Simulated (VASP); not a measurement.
Wanted: the native input for a VASP 6.6.1 run.

* Task: single point
* Functional: LDA
* Potentials or basis: VASP PAW LDA potentials, release 64 (Ru_pv, Te)
* Cutoff: 520 eV
* k mesh: 3 × 3 × 3
* Occupations: fermi-dirac, width 0.05 eV
* Spin: no spin polarisation
* Dipole correction: no
* Further INCAR settings: ALGO = Fast; EDIFF = 1e-06; NBANDS = 60

The structure of Te7Ru4 (a cell with a defect) lies in POSCAR:

```
Te7Ru4
1.0
    6.3473040000      0.0384200000      0.0305060000
    0.0384200000      6.4754200000      0.1280440000
    0.0305060000      0.1280440000      6.4328890000
Ru Te
4 7
Direct
    0.0236852366      0.9794213955      0.9736193839
    0.4752783945      0.0012289849      0.4749665031
    0.5082635624      0.5103714749     -0.0009773359
    0.0053975801      0.5111134063      0.4963266639
    0.3849996201      0.3853027112      0.3761240869
    0.1233631550      0.6083199787      0.8934275036
    0.8754396628      0.1045748702      0.6447112103
    0.6311455044      0.8942981741      0.1077060027
    0.6292745519      0.6271118820      0.6203527586
    0.1129833986      0.8862314290      0.4087068363
    0.3864469487      0.1299686182      0.8857058388
```

The cell was built by a generator and needn't be a form met in nature.

These files were run (other wordings do the same):

INCAR

```
SYSTEM = Te7Ru4
PREC = Accurate
ENCUT = 520
EDIFF = 1E-6
ISMEAR = -1
SIGMA = 0.05
LREAL = .False.
LASPH = .True.
NELM = 100
ALGO = Fast
ISIF = 2
LWAVE = .False.
LCHARG = .False.
NBANDS = 60
```

KPOINTS

```
Automatic mesh
0
Gamma
  3 3 3
  0 0 0
```

Potentials or basis: VASP PAW LDA potentials, release 64 (Ru_pv, Te).

Launch:

```sh
$ cat potpaw_LDA.64/Ru_pv/POTCAR potpaw_LDA.64/Te/POTCAR > POTCAR
$ mpirun -np 1 vasp_std > vasp.out
```

It gave:

The pressure is -2.3 GPa and the largest force is 3.824 eV/Å. The band gap on the k mesh is 0.21 eV, indirect (least direct gap 0.27 eV).

Caveat: spin-orbit coupling is left out, which moves the levels of the heavy elements.

It took 2 min on 1 thread of AMD EPYC 9R45 96-Core Processor (Zen 5), with other jobs on the host, peak memory 0.31 GiB.
